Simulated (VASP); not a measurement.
# GeI4 (P6/mmm) in VASP: a series of runs

The runs below take GeI4 through single point, relaxation of cell and atoms, with PBE.

Everything below comes from runs of VASP 6.6.1. Logs are shortened: lines on timing, memory, paths and dates and some standing lists are left out, and cuts for length are marked.

**1. The cell of the first run**

It takes space group P6/mmm (No. 191, hexagonal). Conventional cell: a = 6.704 Å, b = 6.704 Å, c = 6.013 Å, α = 90.00°, β = 90.00°, γ = 120.00°. Within 5.1 Å of Ge (site symmetry 6/mmm) lie 18 I at 3.87 to 4.90 Å. I (site symmetry -6m2) has 5 I at 3.01 to 3.87 Å within 4.0 Å. Within 4.0 Å of I (site symmetry -6m2) lie 5 I at 3.01 to 3.87 Å and 3 Ge at 3.87 Å.

The cell was built from a structure type or drawn by symmetry, and may not be a known phase.

**2. Single point, PBE**

INCAR

```
SYSTEM = GeI4
ALGO     = Normal         ! electronic algorithm
EDIFF    = 1E-7           ! SCF threshold, eV
ENCUT    = 520            ! plane-wave cutoff, eV
GGA      = PE             ! functional
ISIF     = 2              ! what is computed and relaxed
ISMEAR   = 0              ! smearing method
LASPH    = .True.         ! aspherical terms in the spheres
LCHARG   = .False.        ! write CHGCAR
LREAL    = .False.        ! projectors in reciprocal space
LWAVE    = .False.        ! write WAVECAR
NBANDS   = 29             ! bands
NELM     = 100            ! most SCF steps
PREC     = Accurate       ! precision mode
SIGMA    = 0.1            ! smearing width, eV
```

KPOINTS

```
k-points
0
Gamma
  3 3 4
  0 0 0
```

POSCAR

```
GeI4
1.0
    6.7040222318      0.0000000000      0.0000000000
   -3.3520111159      5.8058535603      0.0000000000
    0.0000000000      0.0000000000      6.0130413453
Ge I
1 4
Direct
    0.0000000000      0.0000000000      0.5000000000
    0.3333333333      0.6666666667      0.0000000000
    0.6666666667      0.3333333333      0.0000000000
    0.3333333333      0.6666666667      0.5000000000
    0.6666666667      0.3333333333      0.5000000000
```

Potentials or basis: VASP PAW PBE potentials, release 64 (Ge_d, I).

Started as:

```
> cat potpaw_PBE.64/Ge_d/POTCAR potpaw_PBE.64/I/POTCAR > POTCAR
> mpirun -np 1 vasp_std > vasp.out
```

OUTCAR:

```text
SYSTEM = GeI4
   EDIFF = 1E-7
   ENCUT = 520
   GGA = PE
   ISIF = 2
   ISMEAR = 0
   LASPH = .True.
   LREAL = .False.
   NELM = 100
   PREC = Accurate

 ion  position               nearest neighbor table
   1  0.000  0.000  0.500-
   2  0.333  0.667  0.000-   4 3.01   4 3.01
   3  0.667  0.333  0.000-   5 3.01   5 3.01
   4  0.333  0.667  0.500-   2 3.01   2 3.01
   5  0.667  0.333  0.500-   3 3.01   3 3.01

  LATTYP: Found a hexagonal cell.
 ALAT       =     6.7040222318
 C/A-ratio  =     0.8969304005

  Lattice vectors:

 A1 = (   6.7040222318,   0.0000000000,   0.0000000000)
 A2 = (  -3.3520111159,   5.8058535603,   0.0000000000)
 A3 = (   0.0000000000,   0.0000000000,   6.0130413453)

Analysis of symmetry for initial positions (statically):
=====================================================================
 Subroutine PRICEL returns:
 Original cell was already a primitive cell.

 Routine SETGRP: Setting up the symmetry group for a
 hexagonal supercell.

 Subroutine GETGRP returns: Found 24 space group operations
 (whereof 24 operations were pure point group operations)
 out of a pool of 24 trial point group operations.

The static configuration has the point symmetry D_6h.

Analysis of symmetry for dynamics (positions and initial velocities):
=====================================================================
 Subroutine PRICEL returns:
 Original cell was already a primitive cell.

 Routine SETGRP: Setting up the symmetry group for a
 hexagonal supercell.

 Subroutine GETGRP returns: Found 24 space group operations
 (whereof 24 operations were pure point group operations)
 out of a pool of 24 trial point group operations.

The dynamic configuration has the point symmetry D_6h.

 Subroutine INISYM returns: Found 24 space group operations
 (whereof 24 operations are pure point group operations),
 and found     1 'primitive' translations

----------------------------------------------------------------------------------------

                                     Primitive cell

  volume of cell :     234.0430

  direct lattice vectors                    reciprocal lattice vectors
     6.704022232  0.000000000  0.000000000     0.149164183  0.086119981  0.000000000
    -3.352011116  5.805853560  0.000000000     0.000000000  0.172239963  0.000000000
     0.000000000  0.000000000  6.013041345     0.000000000  0.000000000  0.166305193

  length of vectors
     6.704022232  6.704022232  6.013041345     0.172239963  0.172239963  0.166305193

  position of ions in fractional coordinates (direct lattice)
     0.000000000  0.000000000  0.500000000
     0.333333333  0.666666667  0.000000000
     0.666666667  0.333333333  0.000000000
     0.333333333  0.666666667  0.500000000
     0.666666667  0.333333333  0.500000000

  ion indices of the primitive-cell ions
   primitive index   ion index
                 1           1
                 2           2
                 3           3
                 4           4
                 5           5

----------------------------------------------------------------------------------------

 KPOINTS: k-points

Automatic generation of k-mesh.
 Grid dimensions read from file:
 generate k-points for:    3    3    4

 Generating k-lattice:

  Cartesian coordinates                     Fractional coordinates (reciprocal lattice)
     0.049721394  0.028706660  0.000000000     0.333333333 -0.000000000  0.000000000
     0.000000000  0.057413321  0.000000000     0.000000000  0.333333333  0.000000000
     0.000000000  0.000000000  0.041576298     0.000000000  0.000000000  0.250000000

  Length of vectors
     0.057413321  0.057413321  0.041576298

  Shift w.r.t. Gamma in fractional coordinates (k-lattice)
     0.000000000  0.000000000  0.000000000

 Subroutine IBZKPT returns following result:
 ===========================================

 Found      9 irreducible k-points:

 Following reciprocal coordinates:
            Coordinates               Weight
  0.000000  0.000000  0.000000      1.000000
  0.333333 -0.000000  0.000000      6.000000
  0.333333  0.333333  0.000000      2.000000
  0.000000  0.000000  0.250000      2.000000
  0.333333 -0.000000  0.250000     12.000000
  0.333333  0.333333  0.250000      4.000000
  0.000000  0.000000  0.500000      1.000000
  0.333333 -0.000000  0.500000      6.000000
  0.333333  0.333333  0.500000      2.000000
   k-points           NKPTS =      9   k-points in BZ     NKDIM =      9   number of bands    NBANDS=     29
   number of dos      NEDOS =    301   number of ions     NIONS =      5
   total plane-waves  NPLWV = 120000
   dimension x,y,z NGX =    50 NGY =   50 NGZ =   48
   dimension x,y,z NGXF=   100 NGYF=  100 NGZF=   96
   ions per type =               1   4
   NGX,Y,Z   is equivalent  to a cutoff of  12.40, 12.40, 13.27 a.u.
   NGXF,Y,Z  is equivalent  to a cutoff of  24.80, 24.80, 26.54 a.u.
 SYSTEM =  GeI4
   PREC   = accura    normal or accurate (medium, high low for compatibility)
   ISTART =      0    job   : 0-new  1-cont  2-samecut
   ICHARG =      2    charge: 1-file 2-atom 10-const
   ISPIN  =      1    spin polarized calculation?
   LNONCOLLINEAR =      F non collinear calculations
   LSORBIT =      F    spin-orbit coupling
   LASPH  =      T    aspherical Exc in radial PAW
   ENCUT  =  520.0 eV  38.22 Ry    6.18 a.u.  12.47 12.47 11.18*2*pi/ulx,y,z
   NELM   =    100;   NELMIN=  2; NELMDL= -5     # of ELM steps
   EDIFF  = 0.1E-06   stopping-criterion for ELM
   LREAL  =      F    real-space projection
   EDIFFG = 0.1E-05   stopping-criterion for IOM
   NSW    =      0    number of steps for IOM
   IBRION =     -1    ionic relax: 0-MD 1-quasi-New 2-CG
   NFREE  =      0    steps in history (QN), initial steepest desc. (CG)
   ISIF   =      2    stress and relaxation
   ISYM   =      2    0-nonsym 1-usesym 2-fastsym
   POTIM  = 0.5000    time-step for ionic-motion
   TEBEG  =    0.0;   TEEND  =   0.0 temperature during run
   PSTRESS=    0.0 pullay stress
   NELECT =      42.0000    total number of electrons
   NUPDOWN=      -1.0000    fix difference up-down
   EMIN   =  10.00;   EMAX   =-10.00  energy-range for DOS
   EFERMI =   0.00;   METHOD = LEGACY
   ISMEAR =     0;   SIGMA  =   0.10  broadening in eV -4-tet -1-fermi 0-gaus
   EFERMI_NEDOS =   21; number of points for ismear=-14 and -15
   IALGO  =     38    algorithm
   IMIX   =      4    mixing-type and parameters
     AMIX     =   0.40;   BMIX     =  1.00
     AMIX_MAG =   1.60;   BMIX_MAG =  1.00
  volume/ion in A,a.u.               =      46.81       315.88
  Fermi-wavevector in a.u.,A,eV,Ry     =   0.923406  1.744984 11.601397  0.852679
  Thomas-Fermi vector in A             =   2.049039
   LORBIT       =      0    0 simple, 1 ext, 2 COOP (PROOUT), +10 PAW based schemes
   GGA     = PE    functional components
   LHFCALC =     F    Hartree Fock is set to
   AEXX    =    0.0000 exact exchange contribution
   IVDW    =     0    specifies the selected vdW correction
   LEPSILON=     F    determine dielectric tensor
   LRPA    =     F    only Hartree local field effects (RPA)
 non-spin polarized calculation
 Gauss-broadening in eV      SIGMA  =   0.10
  energy-cutoff  :      520.00
  volume of cell :      234.04
 maximum number of plane-waves:      6358
 NGX is ok and might be reduce to    50
   NGX = 25   NGY = 25   NGZ = 23

 number of electron      42.0000006 magnetization

 Free energy of the ion-electron system (eV)
  ---------------------------------------------------
  ext. energy  EPLUGINS =         0.00000000
  ---------------------------------------------------
  free energy    TOTEN  =        -7.88594104 eV

  energy without entropy =       -7.81418898  energy(sigma->0) =       -7.85006501

 E-fermi :   2.3110     XC(G=0):  -7.4550

 val. band max:        2.3056165418   @ k =   0.3333   0.3333   0.0000
 cond. band min:       2.3142435439   @ k =   0.3333   0.3333   0.2500
 fundamental gap:      0.0086270020
 Fermi energy:         2.3110363757

 k-point     1 :       0.0000    0.0000    0.0000
  band No.  band energies     occupation
      1     -23.9917      2.00000
      2     -23.9917      2.00000
      3     -23.9005      2.00000
      4     -23.9005      2.00000
      5     -23.8688      2.00000
      6     -11.6727      2.00000
[... 21 lines left out ...]
     28       6.9825      0.00000
     29       8.0665      0.00000

 k-point     2 :       0.3333   -0.0000    0.0000
  band No.  band energies     occupation
      1     -23.9917      2.00000
      2     -23.9917      2.00000
      3     -23.9005      2.00000
      4     -23.9005      2.00000
      5     -23.8688      2.00000
      6     -11.5683      2.00000
[... 21 lines left out ...]
     28       7.2381      0.00000
     29       7.9113      0.00000

 k-point     3 :       0.3333    0.3333    0.0000
  band No.  band energies     occupation
      1     -23.9917      2.00000
      2     -23.9917      2.00000
      3     -23.9005      2.00000
      4     -23.9005      2.00000
      5     -23.8688      2.00000
      6     -11.4237      2.00000
[... 21 lines left out ...]
     28       7.4060      0.00000
     29       7.4060      0.00000

 k-point     4 :       0.0000    0.0000    0.2500
  band No.  band energies     occupation
      1     -23.9917      2.00000
      2     -23.9917      2.00000
      3     -23.9005      2.00000
      4     -23.9005      2.00000
      5     -23.8688      2.00000
      6     -11.4785      2.00000
[... 21 lines left out ...]
     28       7.8305      0.00000
     29       8.3807      0.00000

 k-point     5 :       0.3333   -0.0000    0.2500
  band No.  band energies     occupation
      1     -23.9917      2.00000
      2     -23.9917      2.00000
      3     -23.9005      2.00000
      4     -23.9005      2.00000
      5     -23.8688      2.00000
      6     -11.3735      2.00000
[... 21 lines left out ...]
     28       7.7915      0.00000
     29       8.2378      0.00000

 k-point     6 :       0.3333    0.3333    0.2500
  band No.  band energies     occupation
      1     -23.9917      2.00000
      2     -23.9917      2.00000
      3     -23.9005      2.00000
      4     -23.9005      2.00000
      5     -23.8688      2.00000
      6     -11.2286      2.00000
[... 21 lines left out ...]
     28       7.8782      0.00000
     29       7.8788      0.00000

 k-point     7 :       0.0000    0.0000    0.5000
  band No.  band energies     occupation
      1     -23.9917      2.00000
      2     -23.9917      2.00000
      3     -23.9005      2.00000
      4     -23.9005      2.00000
      5     -23.8688      2.00000
      6     -11.1289      2.00000
[... 21 lines left out ...]
     28       8.4738      0.00000
     29       8.4738      0.00000

 k-point     8 :       0.3333   -0.0000    0.5000
  band No.  band energies     occupation
      1     -23.9917      2.00000
      2     -23.9917      2.00000
      3     -23.9005      2.00000
      4     -23.9005      2.00000
      5     -23.8688      2.00000
      6     -11.0212      2.00000
[... 21 lines left out ...]
     28       8.4259      0.00000
     29       8.7951      0.00000

 k-point     9 :       0.3333    0.3333    0.5000
  band No.  band energies     occupation
      1     -23.9917      2.00000
      2     -23.9917      2.00000
      3     -23.9005      2.00000
      4     -23.9005      2.00000
      5     -23.8688      2.00000
      6     -10.8741      2.00000
[... 21 lines left out ...]
     28       8.1309      0.00000
     29       8.3063      0.00000

------------------------ aborting loop because EDIFF is reached ----------------------------------------

  FORCE on cell =-STRESS in cart. coord.  units (eV):
  Direction    XX          YY          ZZ          XY          YZ          ZX
  --------------------------------------------------------------------------------------
  -------------------------------------------------------------------------------------
  Total       -0.3328150     -0.3328150     -0.1064945      0.0000000      0.0000000      0.0000000
  in kB       -2.2783357     -2.2783357     -0.7290246      0.0000000      0.0000000      0.0000000
  external PRESSURE =      -1.7618986 kB  Pullay stress =       0.0000000 kB

 VOLUME and BASIS-vectors are now :
 -----------------------------------------------------------------------------
  energy-cutoff  :      520.00
  volume of cell :      234.04
      direct lattice vectors                 reciprocal lattice vectors
     6.704022232  0.000000000  0.000000000     0.149164183  0.086119981  0.000000000
    -3.352011116  5.805853560  0.000000000     0.000000000  0.172239963  0.000000000
     0.000000000  0.000000000  6.013041345     0.000000000  0.000000000  0.166305193

 POSITION                                       TOTAL-FORCE (eV/Angst)
 -----------------------------------------------------------------------------------
      0.00000      0.00000      3.00652         0.000000     -0.000000      0.000000
     -0.00000      3.87057      0.00000        -0.000000      0.000000      0.000000
      3.35201      1.93528      0.00000         0.000000     -0.000000     -0.000000
     -0.00000      3.87057      3.00652         0.000000     -0.000000     -0.000000
      3.35201      1.93528      3.00652        -0.000000      0.000000      0.000000
 -----------------------------------------------------------------------------------
    total drift:                                0.000000      0.000000      0.000000

  FREE ENERGIE OF THE ION-ELECTRON SYSTEM (eV)
  ---------------------------------------------------
  free  energy   TOTEN  =        -7.8859410438 eV

  energy  without entropy=       -7.8141889843  energy(sigma->0) =       -7.85006501
```

Wall time 37 s (1 thread of Intel Xeon 6975P-C (Granite Rapids), shared host); peak memory 0.35 GiB.

Results:

- Free energy: -7.8859 eV
- Pressure: -0.2 GPa
- Band gap on the k mesh: zero (bands 21 and 22 overlap by 1.44 eV)

Levels at points of the mesh, in eV from the Fermi level:
```csv
k point,band 19,band 20,band 21,band 22,band 23,band 24
"(0.00, 0.00, 0.00)",-0.68,-0.68,0.15,0.71,0.71,2.17
"(0.00, 0.00, 0.50)",-2.21,-1.86,-1.29,-1.29,-0.13,0.72
```

Caveat: the k points lie up to 0.36 Å⁻¹ apart, too coarse for converged energies and pressures of a metal; spin-orbit coupling is left out, which moves the levels of the heavy elements.

[end of part 1 of 2]

The gap in the log of VASP goes by the Fermi energy; the results here count the filled bands.